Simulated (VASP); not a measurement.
These are PBE GGA, VASP's PBE PAW potentials (set 64) (plane waves; VASP) values and carry that method's errors.

VASP input:

### POSCAR
```
AsGe62
1.0
 11.5673955216   0.0000000000   0.0000000000
  0.0000000000  11.5673955216   0.0000000000
  0.0000000000   0.0000000000  11.5673955216
Ge As
62 1
Direct
  0.4972596034   0.0014248143   0.0014100794
  0.6263129114   0.1254331389   0.1257187320
  0.7502545812   0.2496837525   0.9997678912
  0.8741453576   0.3737732345   0.1258850639
  0.7505701333   0.9993300906   0.2495486736
  0.8742376349   0.1255557969   0.3737638237
  0.0008712999   0.9991756431   0.9990649826
  0.1258959554   0.1243118514   0.1243377697
  0.2509670511   0.2488859880   0.0010999807
  0.3789314386   0.3741782156   0.1274463829
  0.5008159235   0.4990298690   0.0002819979
  0.6253831162   0.6210622930   0.1275678605
  0.7509908589   0.7487223044   0.0010787062
  0.8757437569   0.8738535435   0.1241736437
  0.2509066099   0.0011700283   0.2490438924
  0.3788530627   0.1272912094   0.3745619615
  0.5091424618   0.2556707180   0.2560005041
  0.7436525133   0.4907645055   0.2562854805
  0.8722664537   0.6211549670   0.3744603076
  0.5006844567   0.0000704376   0.4992077018
  0.6254090326   0.1271944628   0.6210366253
  0.7438176060   0.2557688854   0.4907275860
  0.8723688600   0.3742079348   0.6210079225
  0.7509259789   0.0011068307   0.7490528364
  0.8755743273   0.1243801965   0.8740451910
  0.9984321707   0.5026641022   0.0015944271
  0.1266379661   0.6234811870   0.1263810422
  0.2490270649   0.7508194204   0.0016460813
  0.3763042141   0.8734087951   0.1263218237
  0.0002628707   0.2496689052   0.2497271652
  0.1260258494   0.3734807049   0.3735683218
  0.2517685589   0.4990084892   0.2523063392
  0.3754486931   0.6245978777   0.3781683049
  0.5008274092   0.7483508294   0.2523249048
  0.6264892872   0.8740647015   0.3734804980
  0.9985587448   0.0014748946   0.5027746119
  0.1266904477   0.1262875223   0.6236608836
  0.2517522637   0.2523274635   0.4991586414
  0.3754773785   0.3782338755   0.6245518378
  0.6218413273   0.6246475975   0.6246694840
  0.7476048530   0.7484825646   0.4992555472
  0.8736970315   0.8733811146   0.6236977615
  0.2491423608   0.0015373007   0.7508268562
  0.3763473913   0.1262870930   0.8732798397
  0.5008790265   0.2522735744   0.7482026029
  0.6264249647   0.3734702210   0.8739710754
  0.7477059218   0.4990282098   0.7482920759
  0.8736531017   0.6234493015   0.8733304658
  0.9988560959   0.7487977789   0.2489785973
  0.1241947198   0.8756691602   0.3753712920
  0.9995299091   0.4990386870   0.4990376627
  0.1229749133   0.6249063454   0.6250719478
  0.2481558409   0.7514705404   0.5034782783
  0.3747959728   0.8765918935   0.6251595111
  0.9988531471   0.2489346595   0.7488365639
  0.1242229012   0.3753440572   0.8757189161
  0.2483357086   0.5034891138   0.7516483207
  0.3747812358   0.6250106793   0.8769600427
  0.4963882601   0.7515203480   0.7518380940
  0.6246622134   0.8755934991   0.8757873615
  0.9983665002   0.7507805314   0.7508939455
  0.1260357737   0.8739483288   0.8739309767
  0.5045159249   0.4956249204   0.4955553011
```

File KPOINTS:
```
Automatic mesh
0
Gamma
1 1 1
0 0 0
```

**INCAR**
```
SYSTEM = AsGe62
PREC = Normal; ENCUT = 400; LREAL = Auto
LASPH = .TRUE.; ISYM = 0
EDIFF = 1E-6; NELM = 100; NELMIN = 4
ALGO = Fast; LMAXMIX = 4
ISMEAR = 0; SIGMA = 0.05
GGA = PE
ISPIN = 2; MAGMOM = 63*0.0159; NUPDOWN = 1
LWAVE = .FALSE.; LCHARG = .FALSE.; LORBIT = 11
LHYPERFINE = .TRUE.
```

POTCAR, in this order: Ge As (PBE.64 set). Program: vasp_gam. Read from the step before: WAVECAR.

Output of the run:

File OSZICAR:
```
       N       E                     dE             d eps       ncg     rms          rms(c)
DAV:   1    -0.274525204206E+03   -0.27453E+03   -0.25164E-05   816   0.103E-02    0.371E-03
RMM:   2    -0.274525202704E+03    0.15020E-05   -0.67625E-06   607   0.425E-03    0.150E-03
RMM:   3    -0.274525202621E+03    0.83133E-07   -0.35590E-06   546   0.232E-03    0.928E-04
RMM:   4    -0.274525202656E+03   -0.35082E-07   -0.42828E-07   370   0.105E-03
   1 F= -.27452520E+03 E0= -.27451075E+03  d E =-.289009E-01  mag=     1.0000
```

OUTCAR:
```
------------------------ aborting loop because EDIFF is reached ----------------------------------------
  FORCE on cell =-STRESS in cart. coord.  units (eV):
  Direction    XX          YY          ZZ          XY          YZ          ZX
  --------------------------------------------------------------------------------------
  Total       12.1392278     12.1532587     12.1363406      1.6388582     -1.6413298      1.6620771
  in kB       12.5659372     12.5804614     12.5629486      1.6964661     -1.6990247      1.7205013
  external PRESSURE =      12.5697824 kB  Pullay stress =       0.0000000 kB
  volume of cell :     1547.77
      direct lattice vectors                 reciprocal lattice vectors
    11.567395522  0.000000000  0.000000000     0.086449884  0.000000000  0.000000000
     0.000000000 11.567395522  0.000000000     0.000000000  0.086449884  0.000000000
     0.000000000  0.000000000 11.567395522     0.000000000  0.000000000  0.086449884
 POSITION                                       TOTAL-FORCE (eV/Angst)
 -----------------------------------------------------------------------------------
      5.75200      0.01648      0.01631         0.010675      0.003313      0.005641
      7.24481      1.45093      1.45424        -0.000884      0.001474     -0.002680
      8.67849      2.88819     11.56471         0.009373     -0.011837      0.000237
     10.11159      4.32358      1.45616         0.001171      0.006644     -0.003831
      8.68214     11.55965      2.88663         0.003785      0.011221     -0.007300
     10.11265      1.45235      4.32347         0.007251     -0.002176     -0.000490
      0.01008     11.55786     11.55658        -0.005270     -0.000252      0.000158
      1.45629      1.43796      1.43826        -0.000943      0.000403     -0.000294
      2.90304      2.87896      0.01272        -0.002622      0.011646     -0.000720
      4.38325      4.32827      1.47422         0.003161     -0.006671     -0.002395
      5.79314      5.77248      0.00326        -0.000457     -0.001927     -0.000398
      7.23405      7.18407      1.47563         0.015542     -0.006668     -0.011397
      8.68701      8.66077      0.01248        -0.012403      0.008073      0.008041
     10.13007     10.10821      1.43637         0.007895     -0.009687     -0.004091
      2.90234      0.01353      2.88079         0.002062     -0.003192      0.007795
      4.38234      1.47243      4.33271         0.000551      0.000155     -0.012966
      5.88945      2.95744      2.96126         0.004704     -0.000256     -0.001964
      8.60212      5.67687      2.96456         0.001847     -0.005603     -0.005519
     10.08985      7.18515      4.33153         0.013800     -0.004903     -0.005496
      5.79162      0.00081      5.77453         0.004806     -0.010443     -0.004038
      7.23435      1.47131      7.18378         0.012557      0.003204      0.001446
      8.60403      2.95858      5.67644        -0.000358     -0.001563     -0.003817
     10.09104      4.32861      7.18344         0.006087     -0.003013     -0.007430
      8.68626      0.01280      8.66459        -0.006304      0.000669     -0.001443
     10.12811      1.43875     10.11043         0.005951      0.001309     -0.003384
     11.54926      5.81451      0.01844        -0.003658     -0.018251      0.002995
      1.46487      7.21205      1.46190        -0.000295     -0.000684     -0.009225
      2.88059      8.68503      0.01904         0.002262      0.005902     -0.006186
      4.35286     10.10306      1.46121        -0.001625     -0.001575     -0.007505
      0.00304      2.88802      2.88869         0.000791     -0.013514     -0.009857
      1.45779      4.32020      4.32121        -0.012467     -0.002694     -0.006447
      2.91231      5.77223      2.91853         0.001824      0.002779     -0.004641
      4.34296      7.22497      4.37442        -0.015217      0.007394      0.008625
      5.79327      8.65647      2.91874        -0.005737      0.007541     -0.005260
      7.24685     10.11065      4.32020        -0.001223      0.002176     -0.000298
     11.55072      0.01706      5.81579        -0.005944      0.002269     -0.013185
      1.46548      1.46082      7.21413        -0.001375     -0.005644     -0.007821
      2.91212      2.91877      5.77397        -0.003012     -0.007833      0.008758
      4.34330      4.37518      7.22444        -0.011846      0.007663      0.011602
      7.19308      7.22555      7.22580        -0.011632      0.007292      0.012198
      8.64784      8.65799      5.77509         0.007040     -0.005571      0.000311
     10.10640     10.10274      7.21456         0.007834      0.004047      0.001493
      2.88193      0.01778      8.68511        -0.001059     -0.013583      0.004340
      4.35336      1.46081     10.10157         0.004859     -0.007320      0.003189
      5.79387      2.91815      8.65476        -0.006104     -0.009158      0.003392
      7.24611      4.32008     10.10957         0.004702     -0.004457      0.009987
      8.64901      5.77246      8.65579         0.001247      0.001097     -0.003907
     10.10589      7.21168     10.10216         0.011812      0.001988      0.003362
     11.55416      8.66164      2.88003        -0.004465      0.010029      0.013205
      1.43661     10.12921      4.34207        -0.005949      0.001837     -0.002192
     11.56196      5.77258      5.77257         0.001408      0.000044      0.002814
      1.42250      7.22854      7.23045         0.009635      0.009972      0.005802
      2.87052      8.69256      5.82393        -0.002502      0.012552      0.003519
      4.33541     10.13989      7.23147        -0.009659     -0.014751      0.004784
     11.55413      2.87953      8.66209        -0.004263      0.012297      0.015424
      1.43694      4.34175     10.12979        -0.006737     -0.001151      0.004604
      2.87260      5.82406      8.69461        -0.012183     -0.003210      0.007652
      4.33524      7.22975     10.14414        -0.007916      0.005672     -0.009385
      5.74192      8.69313      8.69681         0.005015      0.010871      0.002267
      7.22571     10.12834     10.13058        -0.003756      0.004622      0.002974
     11.54850      8.68458      8.68589         0.008453      0.002059      0.000579
      1.45791     10.10931     10.10911         0.004369     -0.010434     -0.006300
      5.83594      5.73309      5.73228        -0.014601      0.019808      0.014669
 -----------------------------------------------------------------------------------
    total drift:                                0.010415      0.007356     -0.001741
  FREE ENERGIE OF THE ION-ELECTRON SYSTEM (eV)
  ---------------------------------------------------
  free  energy   TOTEN  =      -274.5252026560 eV

  energy  without entropy=     -274.4963017729  energy(sigma->0) =     -274.51075221

 total charge

# of ion       s       p       d       tot
------------------------------------------
    1        1.148   1.183   0.052   2.382
    2        1.145   1.199   0.049   2.394
    3        1.145   1.209   0.051   2.406
    4        1.146   1.199   0.049   2.394
    5        1.145   1.210   0.052   2.407
    6        1.145   1.199   0.049   2.394
    7        1.147   1.197   0.050   2.394
    8        1.138   1.209   0.052   2.399
    9        1.137   1.186   0.051   2.374
   10        1.143   1.186   0.049   2.379
   11        1.145   1.207   0.050   2.402
   12        1.143   1.186   0.050   2.379
   13        1.137   1.186   0.051   2.374
   14        1.138   1.209   0.052   2.399
   15        1.137   1.186   0.051   2.374
   16        1.143   1.187   0.050   2.379
   17        1.203   1.048   0.038   2.288
   18        1.203   1.047   0.038   2.288
   19        1.143   1.186   0.049   2.379
   20        1.145   1.208   0.050   2.403
   21        1.143   1.187   0.050   2.379
...
```
(Selected blocks of OUTCAR.)

The supercell is sampled at Γ alone, which is coarse: total energies, pressure and levels can be off, energies of defects by several tenths of an eV.

The cell is a supercell with a defect, built from Ge (diamond): As_Ge-vac_Ge.
